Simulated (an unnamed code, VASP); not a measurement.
## Cross-check of WSeS between VASP and the unnamed code

Wanted: the spread between two codes on one cell, functional and k mesh. The cell is taken from a series of runs on this material, whose earlier steps may have relaxed, scaled, displaced or heated it; both programs get it as it stands.

Main program and level: unnamed code; plane waves, with VASP 6.6.1 beside it; PBEsol.

### 1. Starting point

The cell holds 3 atoms: 1 W, 1 S and 1 Se. Its edges and angles: a = 3.335 Å, b = 3.240 Å, c = 30.400 Å, α = 90.0°, β = 90.0°, γ = 121.0°. Vacuum lies along c.

Structure file:

```cif
data_structure
_symmetry_space_group_name_H-M 'P 1'
_symmetry_Int_Tables_number 1
_cell_length_a 3.3353
_cell_length_b 3.2395
_cell_length_c 30.4000
_cell_angle_alpha 90.000
_cell_angle_beta 90.000
_cell_angle_gamma 120.982
_cell_volume 281.60
loop_
_atom_site_label
_atom_site_type_symbol
_atom_site_fract_x
_atom_site_fract_y
_atom_site_fract_z
_atom_site_occupancy
W1 W 0.33158 0.66316 0.32974 1
S2 S 0.66765 0.33530 0.37940 1
Se3 Se 0.66744 0.33487 0.27441 1
```

### 2. The unnamed code: zone-centre phonons, PBEsol, pair 1

The unnamed code runs on its PAW soft_1 files.

Second derivatives magnify differences that forces hide, and they need a tight electronic threshold.

Input file input.yaml:

```yaml
crystal:
  lattice:
    - [3.3352760672, 0.0, 0.0]
    - [-1.6676380336, 2.777340195, 0.0]
    - [0.0, 0.0, 30.4]
  atoms:
    - { symbol: W, position: [0.3315806811, 0.6631613622, 0.3297427123] }
    - { symbol: S, position: [0.6676492549, 0.3352985097, 0.3794013519] }
    - { symbol: Se, position: [0.6674367307, 0.3348734614, 0.2744085673] }
  periodic: [true, true, false]
kpoints:
  mp_grid: { grid: [12, 12, 1] }
hamiltonian:
  xc: pbesol
  pseudopotentials: { kind: paw, paw: { folder: soft_1 }, xc_functional: pbe }
scf:
  occupations: { method: fixed }
output:
  eigenvalues: true
phonons:
  method: dfpt
```

Command:

```console
dft run input.yaml --threads 4 --pin off --max-ram 16384MiB --backend cpu --events-out ev --progress --plain --runs-dir out
```

Numbers of over 12 decimals in the logs are rounded to 6 here.

What it wrote:

```text
zone centre: on kpoints.mp_grid the ground state, and the responses unless they are solved on pairs of k-points, stand on 43 of the mesh's 144 k-points, reduced under 2 symmetry operations, with k and −k counted as one. Each operation leaves every solved displacement unchanged or reverses it
Engine: dft, aarch64-unknown-linux-gnu
Pseudopotentials: kind: paw
Pseudopotential: W, paw, valence charge 14, recommended cutoff 420 eV (normal), soft_1/W.paw
Pseudopotential: S, paw, valence charge 6, recommended cutoff 420 eV (normal), soft_1/S.paw
Pseudopotential: Se, paw, valence charge 16, recommended cutoff 420 eV (normal), soft_1/Se.paw
Functional definition: PBEsol
  exchange = pbesol_x
  correlation = pbesol_c
Crystal: 3 atoms, lattice volume = 281.601 Å³
Basis set: ecut = 420 eV, 5605 PW (Γ), exchange–correlation on 48×48×432 points (8 copies of the dense FFT grid, shifted against one another)
Bands: 22, of which v1, the nominal top of the filled ones, is band 18 counted from 1 (17 counted from 0)
Symmetry: 2 space group operations
k-points: 43 of 144 (time reversal used)
Non-local potential: W, projectors of the file, l = 0: 3, l = 1: 2, l = 2: 2, l = 3: 1
Non-local potential: S, projectors of the file, l = 0: 2, l = 1: 2, l = 2: 1
Non-local potential: Se, projectors of the file, l = 0: 2, l = 1: 2, l = 2: 3, l = 3: 1
PAW form: soft (Blöchl's): semilocal exchange-correlation on the pseudo side does not see the compensation charge
PAW frozen core: W, regenerated for the run's functional, and the local potential with it (the file was generated under x = pbe(κ = 0.804, μ = 0.219515), c = pbe(β = 0.066725))
PAW frozen core: S, regenerated for the run's functional, and the local potential with it (the file was generated under x = pbe(κ = 0.804, μ = 0.219515), c = pbe(β = 0.066725))
PAW frozen core: Se, regenerated for the run's functional, and the local potential with it (the file was generated under x = pbe(κ = 0.804, μ = 0.219515), c = pbe(β = 0.066725))
PAW one-centre angular grid: W, 590 points (default); XC on 64 Gauss nodes
PAW one-centre angular grid: S, 110 points (default); XC on 64 Gauss nodes
PAW one-centre angular grid: Se, 590 points (default); XC on 64 Gauss nodes
Initial density: superposition of atomic densities (neutral atoms: chi_scale 0, normalization atom)
Initial wavefunctions: pseudopotential atomic-orbital guess
Functional: x = pbesol(κ = 0.804, μ = 0.123457), c = pbesol(β = 0.046)
SCF iter   1: F=—  HF=-16569.217355 eV  |F-HF|=—  |Δ(HF+E_count)|=         —  Δρ=1.80e-2  dr2=1.37e0  ethr=3.10e-3  ⟨swp⟩=7.6  Hψ=5502  notcnv=0  defer=77
preconditioner: auto → Resta (q_TF=auto, 1.936 Å⁻¹)  ε∞=2.2  [insulator: Δε(μ)=1.351 eV  Ē_g=8.706 eV  n_scr=18 (ndim 8)  ℏωp=9.4 eV  f_vac=0.765  ε∞_Penn≈2.2  vacuum switching on, ρ_ref=5.5e-3 e/Å³]
SCF iter   2: F=—  HF=-16568.931642 eV  |F-HF|=—  |Δ(HF+E_count)|=   2.86e-1  Δρ=9.05e-3  dr2=8.85e-1  ethr=3.10e-3  ⟨swp⟩=4.3  Hψ=2073  notcnv=0  defer=83
SCF iter   3: F=—  HF=-16568.934035 eV  |F-HF|=—  |Δ(HF+E_count)|=   2.39e-3  Δρ=6.72e-3  dr2=1.09e0  ethr=2.46e-3  ⟨swp⟩=4.3  Hψ=1706  notcnv=0  defer=74
SCF iter   4: F=—  HF=-16568.827048 eV  |F-HF|=—  |Δ(HF+E_count)|=   1.07e-1  Δρ=2.37e-3  dr2=1.44e-2  ethr=2.46e-3  ⟨swp⟩=3.4  Hψ=1543  notcnv=0  defer=81
SCF iter   5: F=—  HF=-16568.831520 eV  |F-HF|=—  |Δ(HF+E_count)|=   4.47e-3  Δρ=1.46e-3  dr2=6.34e-3  ethr=4.01e-5  ⟨swp⟩=4.3  Hψ=2303  notcnv=0  defer=86
SCF iter   6: F=—  HF=-16568.830466 eV  |F-HF|=—  |Δ(HF+E_count)|=   1.05e-3  Δρ=3.73e-4  dr2=4.76e-4  ethr=1.76e-5  ⟨swp⟩=3.7  Hψ=2075  notcnv=0  defer=86
SCF iter   7: F=—  HF=-16568.830517 eV  |F-HF|=—  |Δ(HF+E_count)|=   5.14e-5  Δρ=1.19e-4  dr2=5.00e-5  ethr=1.32e-6  ⟨swp⟩=2.5  Hψ=1648  notcnv=0  defer=86
SCF iter   8: F=—  HF=-16568.830539 eV  |F-HF|=—  |Δ(HF+E_count)|=   2.21e-5  Δρ=2.57e-5  dr2=1.70e-6  ethr=1.39e-7  ⟨swp⟩=3.6  Hψ=1948  notcnv=0  defer=85
SCF iter   9: F=—  HF=-16568.830533 eV  |F-HF|=—  |Δ(HF+E_count)|=   5.92e-6  Δρ=8.97e-6  dr2=2.64e-7  ethr=4.72e-9  ⟨swp⟩=3.3  Hψ=2141  notcnv=0  defer=83
SCF iter  10: F=—  HF=-16568.830533 eV  |F-HF|=—  |Δ(HF+E_count)|=   1.18e-8  Δρ=2.10e-6  dr2=2.28e-8  ethr=7.33e-10  ⟨swp⟩=3.1  Hψ=1981  notcnv=0  defer=82
SCF iter  11: F=—  HF=-16568.830533 eV  |F-HF|=—  |Δ(HF+E_count)|=   4.92e-9  Δρ=4.90e-7  dr2=8.43e-10  ethr=6.34e-11  ⟨swp⟩=3.7  Hψ=2161  notcnv=0  defer=82
SCF iter  12: F=—  HF=-16568.830533 eV  |F-HF|=—  |Δ(HF+E_count)|=   4.16e-9  Δρ=3.09e-7  dr2=2.83e-9  ethr=2.34e-12  ⟨swp⟩=4.7  Hψ=2394  notcnv=0  defer=82
SCF iter  13: F=—  HF=-16568.830533 eV  |F-HF|=—  |Δ(HF+E_count)|=  9.09e-10  Δρ=9.03e-8  dr2=1.70e-10  ethr=2.34e-12  ⟨swp⟩=2.5  Hψ=1232  notcnv=0  defer=82
SCF iter  14: F=-16568.830533 eV  HF=-16568.830533 eV  |F-HF|=8.00e-11  |Δ(HF+E_count)|=  7.28e-12  Δρ=5.75e-8  dr2=2.47e-11  ethr=1.00e-12  ⟨swp⟩=20.6  Hψ=9242  notcnv=0
SCF 1 converged in 14 iterations: F = -16568.830533 eV  dr2 = 2.47e-11
  greatest PAW one-centre occupation: 1.000 electrons in one spin orbital (limit 2), on the Se atom at site 2 (counted from 0), in its partial waves of l = 2
DFPT response loops at Γ: preconditioner auto → none (the input reference at scf.mixing.eps_inf says where Resta's filter doesn't serve); β = 0.50; Broyden in place of MSR1
SCF converged after 14 iterations
Free energy (F): -16568.830533 eV
Harris-Foulkes:  -16568.830533 eV  (|F-HF|=8.00e-11)
Internal energy: -16568.830533 eV  (E = F + TS)
E sigma→0 (E₀):  -16568.830533 eV
Fermi energy:    -5.444157 eV
--- Per-component energies (eV) ---
  E_band       = -1145.865484
  E_kinetic    = 638.174016
  E_local      = -81049.446528  (includes V_loc(G=0)·N_el)
  E_nonlocal   = -340.640736
  E_hartree    = 40186.432211
  E_xc         = -438.450455
  E_vxc        = -403.999653  (∫ρ·V_xc dr)
  E_paw        = -11129.544019  (= ΣΔE_a)
  E_vpaw       = -362.817229  (= ΣTr[D̂ρ^β])
  E_aug_tail   = -0.000218  (compensation charges beyond the density's cutoff)
  E_ewald      = 35563.352938
  E_core_change = 1.292259  (= ΣΔE_core)
  E_smearing   = -0.000000  (= −TS)
  E_closure    = -0.000000  (closes the sum)
  Σ components = -16568.830533   (vs F -16568.830533, Δ=0.00e0)
--- Band table (eV; the first three rows and the last of 43) ---
  k-point 0: bands = [... 14 lower, -7.5890, -7.0602, -6.7705, -5.4442, -2.7309, -2.5357, -2.5268, -2.1632]
  k-point 1: bands = [... 14 lower, -7.7900, -7.2285, -6.7303, -5.4905, -2.7413, -2.6952, -2.5183, -2.4886]
  k-point 2: bands = [... 14 lower, -8.2903, -7.5390, -6.8070, -5.7278, -3.1612, -2.9683, -2.7518, -2.0179]
  k-point 42: bands = [... 14 lower, -8.8616, -8.8387, -7.3672, -5.9583, -3.3933, -2.8381, -2.1344, -0.7139]
--- Phonons (Γ-DFPT): 9 representative perturbations + reference, on 43 of 144 k-points (Σ response iterations 38) ---
  k mesh reduced under 2 symmetry operations, with k and −k counted as one. Each operation leaves every solved displacement unchanged or reverses it
  ASR residual: 1.634e-4 → 0.000e0 eV/Å²; symmetrization residual: 8.510e-6 eV/Å²
  ASR residual per site (eV/Å²): 1.63e-4 7.22e-5 3.83e-5
  Γ frequencies (cm⁻¹): 0.00 0.00 0.00 197.69 201.49 278.39 318.96 327.01 411.02
  non-analytic LO–TO correction: not included (Born effective charges unavailable; polar crystals: no LO–TO splitting at Γ)
```

The job ended after 88 s (4 threads of Arm Neoverse V1, shared host; peak memory 1.3 GiB).

(Continued in part 2 of 3.)

[Lines on the potential files, build, host, timing and source positions are cut from VASP's logs without a mark.]

[Logs are printed without paths, hosts, clocks, repeated set-up lines and the standing remarks that a program may print on its own settings, such as how far it seeks lower states.]

[Hosts, paths, dates, database ids (printed as entryN), source tags and the programs' standing remarks are cut or masked in the printed files.]

[VASP runs that did not converge can be left out without a line of their own.]
